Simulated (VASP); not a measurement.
Given:

```
NbC
1.0
    0.00000     2.23553     2.23553
    2.23553     0.00000     2.23553
    2.23553     2.23553     0.00000
Nb C
1 1
Cartesian
  0.00000   0.00000   0.00000
  2.23553   2.23553   2.23553
```

All values below come from LDA (Ceperley-Alder, Perdew-Zunger), VASP's LDA PAW potentials (set 64) (plane waves; VASP). Settings: 520 eV cut-off, 14×14×14 Γ-centred mesh, first-order Methfessel-Paxton smearing of 0.10 eV, potentials Nb_sv C.

### Question
Give the stress tensor in GPa (positive for a compressed cell).

### Answer

```
-9.27   0.00   0.00
 0.00  -9.27   0.00
 0.00   0.00  -9.27
```
The pressure is its mean diagonal, -9.27 GPa.

The compound is NbC in the rock salt structure. This cell is one point of a volume scan, at 1.03 of the reference volume. The electron count is odd and the run is not spin-polarised, which forces a metal.
